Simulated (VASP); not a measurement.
Calculation: MS2 meta-GGA, VASP's PBE PAW potentials (set 64) (plane waves; VASP).

VASP input:

**POSCAR**
```
K
1
   -2.6400000000     2.6400000000     2.6400000000
    2.6400000000    -2.6400000000     2.6400000000
    2.6400000000     2.6400000000    -2.6400000000
K
1
Direct
  0.0000000000   0.0000000000   0.0000000000
```

**KPOINTS**
```
Automatic mesh
0
Gamma
9 9 9
0 0 0
```

**INCAR**
```
SYSTEM  =  K
PREC  =  Accurate; ENCUT  =  520; LREAL  =  .FALSE.
LASPH  =  .TRUE.
EDIFF  =  1E-6; NELM  =  100; ALGO  =  Normal
LMIXTAU  =  .TRUE.
ISMEAR  =  1; SIGMA  =  0.1
METAGGA  =  MS2
IBRION  =  2; NSW  =  60; ISIF  =  3
EDIFFG  =  -0.01
LWAVE  =  .FALSE.; LCHARG  =  .FALSE.
```

POTCAR, in this order: K_sv (PBE.64 set). Program: vasp_std.

The resulting files:

OSZICAR:
```
       N       E                     dE             d eps       ncg     rms          rms(c)
DAV:   1     0.327088771483E+02    0.32709E+02   -0.34831E+03   560   0.817E+02
DAV:   2    -0.855205039709E+01   -0.41261E+02   -0.41142E+02   560   0.216E+02
DAV:   3    -0.110798083106E+02   -0.25278E+01   -0.25198E+01  1088   0.382E+01
DAV:   4    -0.111172293105E+02   -0.37421E-01   -0.36771E-01   704   0.409E+00
DAV:   5    -0.111188137478E+02   -0.15844E-02   -0.15820E-02  1016   0.454E-01    0.113E+01
DAV:   6    -0.182904750386E+01    0.92898E+01   -0.43573E+00   704   0.230E+01    0.808E+00
DAV:   7    -0.765305742547E+01   -0.58240E+01   -0.51510E+01   600   0.508E+01    0.781E+00
DAV:   8    -0.679635310774E+01    0.85670E+00   -0.14934E+00   808   0.117E+01    0.499E+00
DAV:   9    -0.646576894042E+01    0.33058E+00   -0.23557E-01   776   0.640E+00    0.355E+00
DAV:  10    -0.700054310911E+01   -0.53477E+00   -0.60405E-01   592   0.926E+00    0.422E+00
DAV:  11    -0.700755948294E+01   -0.70164E-02   -0.19585E-02   688   0.200E+00    0.486E+00
DAV:  12    -0.709532833768E+01   -0.87769E-01   -0.11316E-01   592   0.417E+00    0.577E+00
DAV:  13    -0.704955783919E+01    0.45770E-01   -0.12873E-01   576   0.533E+00    0.377E+00
DAV:  14    -0.708913005794E+01   -0.39572E-01   -0.12630E-01   560   0.529E+00    0.231E+00
DAV:  15    -0.693641036016E+01    0.15272E+00   -0.70697E-02   576   0.413E+00    0.112E+00
DAV:  16    -0.683670317122E+01    0.99707E-01   -0.31593E-02   632   0.252E+00    0.977E-01
DAV:  17    -0.688282781291E+01   -0.46125E-01   -0.43843E-02   560   0.362E+00    0.788E-01
DAV:  18    -0.632558022873E+01    0.55725E+00   -0.10429E+00   560   0.151E+01    0.336E-01
DAV:  19    -0.625548553742E+01    0.70095E-01   -0.89071E-02   560   0.557E+00    0.403E-01
DAV:  20    -0.632145075324E+01   -0.65965E-01   -0.10808E-01   560   0.523E+00    0.313E-01
DAV:  21    -0.637136914768E+01   -0.49918E-01   -0.69605E-02   560   0.352E+00    0.325E-01
DAV:  22    -0.637132649734E+01    0.42650E-04   -0.50301E-03   840   0.875E-01    0.284E-01
DAV:  23    -0.637336419647E+01   -0.20377E-02   -0.18346E-03   840   0.462E-01    0.234E-01
DAV:  24    -0.637365710564E+01   -0.29291E-03   -0.13761E-03   576   0.529E-01    0.171E-01
DAV:  25    -0.636721989590E+01    0.64372E-02   -0.10098E-02   560   0.143E+00    0.144E-01
DAV:  26    -0.637425346523E+01   -0.70336E-02   -0.79583E-03   560   0.134E+00    0.136E-01
DAV:  27    -0.637484278402E+01   -0.58932E-03   -0.14286E-03   560   0.470E-01    0.944E-02
DAV:  28    -0.637504777768E+01   -0.20499E-03   -0.25939E-04   760   0.202E-01    0.822E-02
DAV:  29    -0.637466896278E+01    0.37881E-03   -0.48648E-04   560   0.345E-01    0.378E-02
DAV:  30    -0.637468845710E+01   -0.19494E-04   -0.30391E-04   568   0.217E-01    0.246E-02
DAV:  31    -0.637458648438E+01    0.10197E-03   -0.25097E-04   576   0.207E-01    0.117E-02
DAV:  32    -0.637462380775E+01   -0.37323E-04   -0.80159E-05   576   0.100E-01    0.816E-03
DAV:  33    -0.637460853174E+01    0.15276E-04   -0.62754E-06   704   0.297E-02    0.653E-03
DAV:  34    -0.637460045370E+01    0.80780E-05   -0.37575E-05   560   0.625E-02    0.555E-03
DAV:  35    -0.637460019791E+01    0.25579E-06   -0.11103E-06   704   0.103E-02
   1 F= -.63746002E+01 E0= -.63745020E+01  d E =-.637460E+01
       N       E                     dE             d eps       ncg     rms          rms(c)
DAV:   1    -0.637499322302E+01   -0.39277E-03   -0.76258E-03   560   0.123E+00    0.120E-01
DAV:   2    -0.637468896326E+01    0.30426E-03   -0.47721E-04   560   0.268E-01    0.374E-02
DAV:   3    -0.637465354904E+01    0.35414E-04   -0.19319E-04   560   0.178E-01    0.275E-02
DAV:   4    -0.637452425998E+01    0.12929E-03   -0.29643E-04   560   0.197E-01    0.119E-02
DAV:   5    -0.637465647360E+01   -0.13221E-03   -0.23381E-04   560   0.183E-01    0.690E-03
DAV:   6    -0.637463601610E+01    0.20458E-04   -0.36556E-05   560   0.621E-02    0.791E-03
DAV:   7    -0.637463846647E+01   -0.24504E-05   -0.12390E-05   560   0.412E-02    0.155E-03
DAV:   8    -0.637463629547E+01    0.21710E-05   -0.11356E-06   656   0.121E-02    0.323E-03
DAV:   9    -0.637463787439E+01   -0.15789E-05   -0.16702E-06   584   0.141E-02    0.309E-04
DAV:  10    -0.637463800747E+01   -0.13308E-06   -0.16218E-07   640   0.506E-03
   2 F= -.63746380E+01 E0= -.63745402E+01  d E =-.378096E-04
       N       E                     dE             d eps       ncg     rms          rms(c)
DAV:   1    -0.637784382142E+01   -0.32059E-02   -0.67891E-02   560   0.368E+00    0.362E-01
DAV:   2    -0.637502999054E+01    0.28138E-02   -0.44087E-03   560   0.809E-01    0.112E-01
DAV:   3    -0.637473074359E+01    0.29925E-03   -0.19815E-03   560   0.561E-01    0.932E-02
DAV:   4    -0.637165866603E+01    0.30721E-02   -0.66328E-03   560   0.785E-01    0.193E-02
DAV:   5    -0.637469782156E+01   -0.30392E-02   -0.53741E-03   560   0.704E-01    0.313E-02
DAV:   6    -0.637476114227E+01   -0.63321E-04   -0.17067E-04   560   0.146E-01    0.170E-02
DAV:   7    -0.637470798457E+01    0.53158E-04   -0.54987E-05   576   0.956E-02    0.390E-03
DAV:   8    -0.637471514672E+01   -0.71621E-05   -0.83043E-06   576   0.364E-02    0.290E-03
DAV:   9    -0.637471109768E+01    0.40490E-05   -0.97039E-06   592   0.390E-02    0.426E-03
DAV:  10    -0.637471120737E+01   -0.10969E-06   -0.65877E-07   664   0.951E-03
   3 F= -.63747112E+01 E0= -.63746147E+01  d E =-.111009E-03
       N       E                     dE             d eps       ncg     rms          rms(c)
DAV:   1    -0.638695900466E+01   -0.12248E-01   -0.26882E-01   560   0.733E+00    0.738E-01
DAV:   2    -0.637530959262E+01    0.11649E-01   -0.19994E-02   560   0.167E+00    0.224E-01
DAV:   3    -0.637467260890E+01    0.63698E-03   -0.10495E-02   560   0.119E+00    0.199E-01
DAV:   4    -0.635874852265E+01    0.15924E-01   -0.36555E-02   560   0.214E+00    0.390E-02
DAV:   5    -0.637455414566E+01   -0.15806E-01   -0.30745E-02   560   0.191E+00    0.681E-02
DAV:   6    -0.637519468674E+01   -0.64054E-03   -0.65072E-04   560   0.308E-01    0.463E-02
DAV:   7    -0.637467634131E+01    0.51835E-03   -0.40032E-04   560   0.222E-01    0.544E-03
DAV:   8    -0.637470611317E+01   -0.29772E-04   -0.56858E-05   648   0.687E-02    0.594E-03
DAV:   9    -0.637468885923E+01    0.17254E-04   -0.11087E-05   576   0.342E-02    0.710E-03
DAV:  10    -0.637468938948E+01   -0.53025E-06   -0.54788E-06   608   0.243E-02
   4 F= -.63746894E+01 E0= -.63745957E+01  d E =-.891916E-04
```

OUTCAR:
```
------------------------ aborting loop because EDIFF is reached ----------------------------------------
  FORCE on cell =-STRESS in cart. coord.  units (eV):
  Direction    XX          YY          ZZ          XY          YZ          ZX
  --------------------------------------------------------------------------------------
  Total        0.0035581      0.0035581      0.0035581     -0.0000000      0.0000000     -0.0000000
  in kB        0.0759935      0.0759935      0.0759935     -0.0000000      0.0000000     -0.0000000
  external PRESSURE =       0.0759935 kB  Pullay stress =       0.0000000 kB
  volume of cell :       75.02
      direct lattice vectors                 reciprocal lattice vectors
    -2.656842866  2.656842866  2.656842866     0.000000000  0.188193290  0.188193290
     2.656842866 -2.656842866  2.656842866     0.188193290  0.000000000  0.188193290
     2.656842866  2.656842866 -2.656842866     0.188193290  0.188193290  0.000000000
 POSITION                                       TOTAL-FORCE (eV/Angst)
 -----------------------------------------------------------------------------------
      0.00000     -0.00000      0.00000         0.000000      0.000000      0.000000
 -----------------------------------------------------------------------------------
    total drift:                               -0.000000     -0.000000      0.000000
  FREE ENERGIE OF THE ION-ELECTRON SYSTEM (eV)
  ---------------------------------------------------
  free  energy   TOTEN  =        -6.3746893895 eV

  energy  without entropy=       -6.3744083456  energy(sigma->0) =       -6.37459571

 reached required accuracy - stopping structural energy minimisation
```
(Selected blocks of OUTCAR.)

**CONTCAR**
```
K
   1.00000000000000
    -2.6568428662296477    2.6568428662296477    2.6568428662296477
     2.6568428662296477   -2.6568428662296477    2.6568428662296477
     2.6568428662296477    2.6568428662296477   -2.6568428662296477
  K
     1
Direct
     0.0000000000000000    0.0000000000000000    0.0000000000000000
```

OUTCAR:
```
 val. band max:       -0.2000618964   @ k =  -0.3333   0.4444   0.1111

 cond. band min:      -0.0808799182   @ k =   0.4444   0.0000   0.0000


 Fermi energy:        -0.1443271692

 k-point     1 :       0.0000    0.0000    0.0000
  band No.  band energies     occupation
      1     -33.9040      2.00000
      2     -16.2468      2.00000
      3     -16.2468      2.00000
      4     -16.2468      2.00000
      5      -2.2812      2.00000
      6       4.4963      0.00000
      7       4.4964      0.00000
      8       4.4964      0.00000

 k-point     2 :       0.1111    0.0000    0.0000
  band No.  band energies     occupation
      1     -33.9036      2.00000
      2     -16.2539      2.00000
      3     -16.2492      2.00000
      4     -16.2468      2.00000
      5      -2.1298      2.00000
      6       4.1661      0.00000
      7       4.2669      0.00000
      8       4.6156      0.00000

 k-point     3 :       0.2222    0.0000    0.0000
  band No.  band energies     occupation
      1     -33.9027      2.00000
      2     -16.2717      2.00000
      3     -16.2552      2.00000
      4     -16.2467      2.00000
      5      -1.6868      2.00000
      6       3.1830      0.00000
      7       3.8280      0.00000
      8       4.9654      0.00000

 k-point     4 :       0.3333    0.0000    0.0000
  band No.  band energies     occupation
      1     -33.9016      2.00000
      2     -16.2918      2.00000
      3     -16.2621      2.00000
      4     -16.2467      2.00000
      5      -0.9855      2.00000
      6       2.0682      0.00000
      7       3.4557      0.00000
      8       5.2711      0.00000

 k-point     5 :       0.4444    0.0000    0.0000
  band No.  band energies     occupation
      1     -33.9009      2.00000
      2     -16.3048      2.00000
      3     -16.2666      2.00000
      4     -16.2466      2.00000
      5      -0.0809      0.13023
      6       0.9671     -0.00000
      7       3.2537      0.00000
...
```

The crystal is elemental K in the bcc structure. It is a metal: the space between the printed valence and conduction band edges comes from the finite k-mesh and isn't a band gap. This run relaxes it. Symmetry was kept, so distortions that lower it aren't found.
